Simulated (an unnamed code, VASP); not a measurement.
**SiTe2: VASP beside the unnamed code**

Aim: how closely do two programs agree when they are given the same cell, functional and k mesh? The cell is taken from a series of runs on this material, whose earlier steps may have relaxed, scaled, displaced or heated it; both programs get it as it stands.

Method: plane waves, with VASP 6.6.1 beside it; PBE, in the unnamed code.

## Step 1: The starting structure

The cell holds 3 atoms: 1 Si and 2 Te. Its edges and angles: a = 3.721 Å, b = 3.721 Å, c = 31.000 Å, α = 90.0°, β = 90.0°, γ = 120.0°. Vacuum lies along c.

## Step 2: VASP: zone-centre phonons, PBE

Second derivatives magnify differences that forces hide, and they need a tight electronic threshold.

Lines of VASP's logs that name or quote its potential files are left out.

The input, INCAR:

```
SYSTEM = SiTe2
PREC = Accurate
ENCUT = 500
EDIFF = 1E-08
NELM = 120
ISMEAR = 1
SIGMA = 0.2
LREAL = .FALSE.
ALGO = Normal
GGA = PE
NBANDS = 14
LORBIT = 11
LWAVE = .FALSE.
LCHARG = .FALSE.
ISIF = 2
IBRION = 8
LASPH = .TRUE.
GGA_COMPAT = .FALSE.
NELMDL = -8
KPAR = 2
```

The input, POSCAR:

```
SiTe2
1.0
    3.7211628896      0.0000000000      0.0000000000
   -1.8605814448      3.2226215940      0.0000000000
    0.0000000000      0.0000000000     31.0000000000
Si Te
1 2
Direct
    0.3333333333      0.6666666667      0.3225806452
    0.6666666666      0.3333333334      0.3821093314
    0.6666666666      0.3333333334      0.2630519590
```

The input, KPOINTS:

```
Automatic mesh
0
Gamma
15 15 1
0 0 0
```

PAW data sets: Si and Te (PBE family, release 64).

The run is started by

```console
> mpirun -np 2 vasp_std
```

Numbers of over 12 decimals in the logs are rounded to 6 here.

Log:

```text
[banner, memory and clock lines left out]
running    2 mpi-ranks, on    1 nodes
 distrk:  each k-point on    1 cores,    2 groups
 distr:  one band on    1 cores,    1 groups

 POSCAR found type information on POSCAR SiTe
 POSCAR found :  2 types and       3 ions
 LDA part: xc-table for (Slater+PW92), standard interpolation
 POSCAR, INCAR and KPOINTS ok, starting setup
 FFT: planning ... GRIDC
 FFT: planning ... GRID_SOFT
 FFT: planning ... GRID
 WAVECAR not read
 entering main loop
       N       E                     dE             d eps       ncg     rms          rms(c)
DAV:   1     0.101613292497E+03    0.10161E+03   -0.42104E+03   756   0.730E+02
DAV:   2    -0.807743470486E+00   -0.10242E+03   -0.96382E+02  1306   0.120E+02
DAV:   3    -0.105305581704E+02   -0.97228E+01   -0.95204E+01   966   0.461E+01
DAV:   4    -0.108017808672E+02   -0.27122E+00   -0.27069E+00  1060   0.974E+00
DAV:   5    -0.108113555540E+02   -0.95747E-02   -0.95744E-02  1170   0.196E+00
DAV:   6    -0.108114659685E+02   -0.11041E-03   -0.11041E-03  1112   0.185E-01
DAV:   7    -0.108114701663E+02   -0.41979E-05   -0.41976E-05  1192   0.331E-02
DAV:   8    -0.108114702384E+02   -0.72006E-07   -0.71994E-07  1142   0.345E-03    0.769E+00
DAV:   9    -0.107574741469E+02    0.53996E-01   -0.55549E-02   942   0.165E+00    0.429E+00
DAV:  10    -0.107454046271E+02    0.12070E-01   -0.48423E-02   972   0.128E+00    0.440E-01
DAV:  11    -0.107454999462E+02   -0.95319E-04   -0.49428E-03   980   0.421E-01    0.300E-01
DAV:  12    -0.107454496411E+02    0.50305E-04   -0.36854E-04  1204   0.119E-01    0.183E-01
DAV:  13    -0.107453548163E+02    0.94825E-04   -0.38417E-04  1026   0.109E-01    0.731E-02
DAV:  14    -0.107453679811E+02   -0.13165E-04   -0.40796E-05   954   0.377E-02    0.223E-02
[...]
DAV:  22    -0.107455780634E+02   -0.23860E-05   -0.30414E-08   906   0.554E-04    0.164E-03
DAV:  23    -0.107455790309E+02   -0.96746E-06   -0.89147E-09   878   0.312E-04    0.357E-04
DAV:  24    -0.107455795009E+02   -0.47002E-06   -0.41065E-09   836   0.199E-04    0.216E-04
DAV:  25    -0.107455799500E+02   -0.44909E-06   -0.30198E-09   816   0.158E-04    0.887E-05
DAV:  26    -0.107455801602E+02   -0.21021E-06   -0.59705E-10   716   0.973E-05    0.664E-05
DAV:  27    -0.107455802293E+02   -0.69051E-07    0.38921E-10   734   0.506E-05    0.149E-05
DAV:  28    -0.107455802451E+02   -0.15809E-07    0.64758E-10   690   0.250E-05    0.686E-06
DAV:  29    -0.107455802529E+02   -0.78109E-08    0.66262E-10   662   0.183E-05
   1 F= -.10745580E+02 E0= -.10743562E+02  d E =-.605362E-02
 Linear response reoptimize wavefunctions to high precision
DAV:   1    -0.107455802538E+02   -0.90108E-09    0.69446E-10   672   0.776E-06
DAV:   2    -0.107455802538E+02   -0.18190E-11    0.70522E-10   678   0.348E-06
 Linear response DOF=           4
 Linear response progress:
  Degree of freedom:   1/  4
       N       E                     dE             d eps       ncg     rms          rms(c)
RMM:   1    -0.168185635874E-01   -0.16819E-01    0.68289E-03  7408   0.743E-01
RMM:   2    -0.150778172763E-01    0.17407E-02   -0.11246E-03  5026   0.184E-01    0.658E-02
RMM:   3    -0.150725976377E-01    0.52196E-05   -0.50746E-05  4982   0.439E-02    0.376E-02
RMM:   4    -0.150776565791E-01   -0.50589E-05   -0.15740E-05  5059   0.250E-02    0.478E-03
RMM:   5    -0.150669655391E-01    0.10691E-04   -0.94255E-07  5345   0.659E-03    0.184E-03
RMM:   6    -0.150609151060E-01    0.60504E-05   -0.90732E-08  5486   0.168E-03    0.618E-04
RMM:   7    -0.150609953137E-01   -0.80208E-07   -0.14252E-08  5419   0.658E-04    0.135E-04
RMM:   8    -0.150616193009E-01   -0.62399E-06   -0.13934E-08  5610   0.193E-04    0.353E-05
RMM:   9    -0.150615348223E-01    0.84479E-07    0.92630E-10  5552   0.779E-05    0.150E-05
RMM:  10    -0.150614814686E-01    0.53354E-07   -0.40070E-11  5806   0.245E-05    0.333E-06
RMM:  11    -0.150614865023E-01   -0.50336E-08   -0.38887E-09  5507   0.129E-05    0.946E-07
 first order change of Fermi-energy  -0.73133E-04
 force on displaced ion       1 direction 1 :  -2.069   0.000   0.000
 Linear response progress:
  Degree of freedom:   2/  4
       N       E                     dE             d eps       ncg     rms          rms(c)
RMM:   1    -0.329585152069E-01   -0.32959E-01    0.45616E-02  1882   0.912E-01
RMM:   2    -0.307017299801E-01    0.22568E-02   -0.20883E-03  1239   0.267E-01    0.149E-01
RMM:   3    -0.307047236885E-01   -0.29937E-05   -0.11983E-04  1243   0.682E-02    0.742E-02
RMM:   4    -0.307237339450E-01   -0.19010E-04   -0.31204E-05  1287   0.309E-02    0.155E-02
RMM:   5    -0.307399989291E-01   -0.16265E-04   -0.36843E-06  1307   0.111E-02    0.612E-03
RMM:   6    -0.307385068774E-01    0.14921E-05   -0.36915E-07  1316   0.338E-03    0.758E-04
RMM:   7    -0.307400294595E-01   -0.15226E-05   -0.13951E-07  1337   0.118E-03    0.465E-04
RMM:   8    -0.307408648066E-01   -0.83535E-06   -0.32731E-08  1344   0.541E-04    0.258E-04
RMM:   9    -0.307410125512E-01   -0.14774E-06   -0.39493E-08  1378   0.394E-04    0.130E-04
RMM:  10    -0.307406275780E-01    0.38497E-06   -0.23547E-08  1351   0.373E-04    0.661E-05
RMM:  11    -0.307406040681E-01    0.23510E-07   -0.98653E-09  1405   0.326E-04    0.451E-05
RMM:  12    -0.307406058562E-01   -0.17881E-08    0.42005E-08  1432   0.239E-04    0.274E-05
 first order change of Fermi-energy  -0.32576E-04
 force on displaced ion       1 direction 3 :  -0.000   0.000  -1.688
 Linear response progress:
  Degree of freedom:   3/  4
       N       E                     dE             d eps       ncg     rms          rms(c)
RMM:   1    -0.395034414357E-01   -0.39503E-01    0.32646E-02  7467   0.992E-01
RMM:   2    -0.393865233222E-01    0.11692E-03   -0.17631E-03  5110   0.263E-01    0.561E-02
RMM:   3    -0.394505402030E-01   -0.64017E-04   -0.11274E-04  5126   0.631E-02    0.396E-02
RMM:   4    -0.394983776044E-01   -0.47837E-04   -0.14709E-05  5305   0.240E-02    0.180E-02
RMM:   5    -0.395374997824E-01   -0.39122E-04   -0.35860E-06  5210   0.117E-02    0.296E-03
RMM:   6    -0.395329567810E-01    0.45430E-05   -0.35223E-07  5528   0.329E-03    0.651E-04
RMM:   7    -0.395316630119E-01    0.12938E-05   -0.14089E-07  5615   0.861E-04    0.274E-04
RMM:   8    -0.395320862594E-01   -0.42325E-06   -0.17553E-08  5505   0.354E-04    0.690E-05
RMM:   9    -0.395324359756E-01   -0.34972E-06   -0.19097E-08  5755   0.120E-04    0.332E-05
RMM:  10    -0.395325672007E-01   -0.13123E-06    0.59855E-09  5662   0.490E-05    0.197E-05
RMM:  11    -0.395326271049E-01   -0.59904E-07    0.13834E-09  5417   0.384E-05    0.749E-06
RMM:  12    -0.395326366458E-01   -0.95409E-08   -0.21129E-09  5934   0.121E-05    0.248E-06
 first order change of Fermi-energy   0.44559E-04
 force on displaced ion       2 direction 1 :  -0.081   0.026  -0.001
 Linear response progress:
  Degree of freedom:   4/  4
       N       E                     dE             d eps       ncg     rms          rms(c)
RMM:   1    -0.807539727659E-01   -0.80754E-01    0.54320E-02  1724   0.106E+00
RMM:   2    -0.799991471727E-01    0.75483E-03   -0.25924E-03  1240   0.304E-01    0.893E-02
RMM:   3    -0.800127526663E-01   -0.13605E-04   -0.18334E-04  1255   0.796E-02    0.663E-02
RMM:   4    -0.800286452628E-01   -0.15893E-04   -0.50457E-05  1307   0.339E-02    0.314E-02
RMM:   5    -0.800353332164E-01   -0.66880E-05   -0.18797E-05  1328   0.197E-02    0.125E-02
RMM:   6    -0.800276980134E-01    0.76352E-05   -0.28094E-06  1296   0.700E-03    0.863E-03
RMM:   7    -0.800284912352E-01   -0.79322E-06   -0.35933E-07  1323   0.355E-03    0.146E-03
RMM:   8    -0.800287542171E-01   -0.26298E-06   -0.22037E-08  1344   0.895E-04    0.625E-04
RMM:   9    -0.800303101892E-01   -0.15560E-05   -0.64328E-08  1391   0.880E-04    0.313E-04
RMM:  10    -0.800303693424E-01   -0.59153E-07   -0.22200E-09  1352   0.177E-04    0.174E-04
RMM:  11    -0.800317175396E-01   -0.13482E-05   -0.43106E-08  1357   0.522E-04    0.160E-04
RMM:  12    -0.800317855331E-01   -0.67993E-07    0.15202E-09  1419   0.112E-04    0.101E-04
RMM:  13    -0.800319453209E-01   -0.15979E-06   -0.26250E-09  1448   0.128E-04    0.518E-05
RMM:  14    -0.800321064813E-01   -0.16116E-06   -0.21759E-09  1469   0.153E-04    0.181E-05
RMM:  15    -0.800320980020E-01    0.84793E-08    0.23803E-08  1478   0.936E-05    0.171E-05
 first order change of Fermi-energy  -0.31780E+00
 force on displaced ion       2 direction 3 :  -0.000  -0.000  -2.634
 Linear response finished
```

OUTCAR, selected parts (step 2):

```text
ion  position               nearest neighbor table
   1  0.333  0.667  0.323-   3 2.83   2 2.83   3 2.83   2 2.83   3 2.83   2 2.83
   2  0.667  0.333  0.382-   1 2.83   1 2.83   1 2.83
   3  0.667  0.333  0.263-   1 2.83   1 2.83   1 2.83

  LATTYP: Found a hexagonal cell.
 ALAT       =     3.7211628896
 C/A-ratio  =     8.3307291080

 Subroutine GETGRP returns: Found 12 space group operations
 (whereof  6 operations were pure point group operations)

The static configuration has the point symmetry C_3v.
 The point group associated with its full space group is D_3h.

 Found     27 irreducible k-points:

   k-points           NKPTS =     27   k-points in BZ     NKDIM =     27   number of bands    NBANDS=     14

   dimension x,y,z NGX =    28 NGY =   28 NGZ =  240
   dimension x,y,z NGXF=    56 NGYF=   56 NGZF=  480

   ENCUT  =  500.0 eV  36.75 Ry    6.06 a.u.   6.78  6.78 56.52*2*pi/ulx,y,z

   NELECT =      16.0000    total number of electrons

 k-points in reciprocal lattice and weights: Automatic mesh
   0.00000000  0.00000000  0.00000000       0.004
   0.06666667  0.00000000  0.00000000       0.027
   0.13333333  0.00000000  0.00000000       0.027
   0.20000000  0.00000000  0.00000000       0.027
   0.26666667  0.00000000  0.00000000       0.027
   0.33333333  0.00000000  0.00000000       0.027
   0.40000000  0.00000000  0.00000000       0.027
   0.46666667 -0.00000000  0.00000000       0.027
   0.06666667  0.06666667  0.00000000       0.027
[...]
0.33333333  0.26666667  0.00000000       0.053
   0.33333333  0.33333333  0.00000000       0.009

 average (electrostatic) potential at core
       1 -92.5685       2 -96.9197       3 -96.9197

  Total       -1.6280463     -1.6280463      0.0118671      0.0000000      0.0000000     -0.0000000
  in kB       -7.0166148     -7.0166148      0.0511452      0.0000000      0.0000000     -0.0000000
  external PRESSURE =      -4.6606948 kB  Pullay stress =       0.0000000 kB

  energy-cutoff  :      500.00
  volume of cell :      371.75
      direct lattice vectors                 reciprocal lattice vectors
     3.721162890  0.000000000  0.000000000     0.268733197  0.155153184  0.000000000
    -1.860581445  3.222621594  0.000000000     0.000000000  0.310306367  0.000000000
     0.000000000  0.000000000 31.000000000     0.000000000  0.000000000  0.032258065

 POSITION                                       TOTAL-FORCE (eV/Angst)
 -----------------------------------------------------------------------------------
     -0.00000      2.14841     10.00000         0.000000     -0.000000      0.000000
      1.86058      1.07421     11.84539        -0.000000     -0.000000      0.004366
      1.86058      1.07421      8.15461        -0.000000      0.000000     -0.004366
 -----------------------------------------------------------------------------------
    total drift:                                0.000000     -0.000000      0.000006

 Eigenvectors and eigenvalues of the dynamical matrix
 ----------------------------------------------------

   1 f  =    4.469977 THz    28.085693 2PiTHz  149.102377 cm-1    18.486330 meV
             X         Y         Z           dx          dy          dz
     -0.000000  2.148414 10.000000     0.949159    0.000022   -0.000000
      1.860581  1.074207 11.845389    -0.222595   -0.000005    0.000000
      1.860581  1.074207  8.154611    -0.222595   -0.000005    0.000000

   2 f  =    4.469977 THz    28.085693 2PiTHz  149.102377 cm-1    18.486330 meV
             X         Y         Z           dx          dy          dz
     -0.000000  2.148414 10.000000    -0.000022    0.949159   -0.000000
      1.860581  1.074207 11.845389     0.000005   -0.222595   -0.000000
      1.860581  1.074207  8.154611     0.000005   -0.222595    0.000000

   3 f  =    4.039433 THz    25.380508 2PiTHz  134.740991 cm-1    16.705746 meV
             X         Y         Z           dx          dy          dz
     -0.000000  2.148414 10.000000    -0.000000   -0.000000   -0.948876
      1.860581  1.074207 11.845389     0.000000    0.000000    0.223197
      1.860581  1.074207  8.154611    -0.000000   -0.000000    0.223197

   4 f  =    2.909352 THz    18.279999 2PiTHz   97.045543 cm-1    12.032108 meV
             X         Y         Z           dx          dy          dz
     -0.000000  2.148414 10.000000    -0.000000    0.000000   -0.000000
      1.860581  1.074207 11.845389     0.000000    0.000000    0.707107
      1.860581  1.074207  8.154611    -0.000000    0.000000   -0.707107

   5 f/i=    0.000323 THz     0.002028 2PiTHz    0.010768 cm-1     0.001335 meV
             X         Y         Z           dx          dy          dz
     -0.000000  2.148414 10.000000    -0.107644    0.295821    0.000000
      1.860581  1.074207 11.845389    -0.229499    0.630699    0.000000
      1.860581  1.074207  8.154611    -0.229499    0.630699    0.000000

   6 f/i=    0.000323 THz     0.002028 2PiTHz    0.010768 cm-1     0.001335 meV
             X         Y         Z           dx          dy          dz
     -0.000000  2.148414 10.000000    -0.295821   -0.107644   -0.000000
      1.860581  1.074207 11.845389    -0.630699   -0.229499   -0.000000
      1.860581  1.074207  8.154611    -0.630699   -0.229499   -0.000000

   7 f/i=    0.003331 THz     0.020928 2PiTHz    0.111101 cm-1     0.013775 meV
             X         Y         Z           dx          dy          dz
     -0.000000  2.148414 10.000000     0.000000   -0.000000    0.315648
      1.860581  1.074207 11.845389     0.000000   -0.000000    0.670957
      1.860581  1.074207  8.154611     0.000000   -0.000000    0.670957

   8 f/i=    1.291708 THz     8.116039 2PiTHz   43.086731 cm-1     5.342071 meV
             X         Y         Z           dx          dy          dz
     -0.000000  2.148414 10.000000     0.000000    0.000000   -0.000000
      1.860581  1.074207 11.845389     0.000020   -0.707107   -0.000000
      1.860581  1.074207  8.154611    -0.000020    0.707107   -0.000000

   9 f/i=    1.291708 THz     8.116039 2PiTHz   43.086731 cm-1     5.342071 meV
             X         Y         Z           dx          dy          dz
     -0.000000  2.148414 10.000000    -0.000000   -0.000000   -0.000000
      1.860581  1.074207 11.845389     0.707107    0.000020   -0.000000
      1.860581  1.074207  8.154611    -0.707107   -0.000020   -0.000000

 ELASTIC MODULI CONTR FROM IONIC RELAXATION (kBar)
 Direction    XX          YY          ZZ          XY          YZ          ZX
 --------------------------------------------------------------------------------
 XX         -69.4514    -60.7192    -91.5800      0.0000      0.0000     -0.0000
 YY         -60.7192    -69.4514    -91.5800     -0.0000     -0.0000      0.0000
 ZZ         -91.5800    -91.5800   -128.8601     -0.0000     -0.0000      0.0000
 XY           0.0000     -0.0000     -0.0000     -4.3661      0.0000     -0.0000
 YZ           0.0000     -0.0000     -0.0000      0.0000     -0.0000     -0.0000
 ZX          -0.0000      0.0000      0.0000     -0.0000      0.0000     -0.0000
 --------------------------------------------------------------------------------
```

(Continued in part 2 of 2.)

[Lines on the potential files, build, host, timing and source positions are cut from VASP's logs without a mark.]

[Logs are printed without paths, hosts, clocks, repeated set-up lines and the standing remarks that a program may print on its own settings, such as how far it seeks lower states.]

[Hosts, paths, dates, database ids (printed as entryN), source tags and the programs' standing remarks are cut or masked in the printed files.]

[VASP runs that did not converge can be left out without a line of their own.]
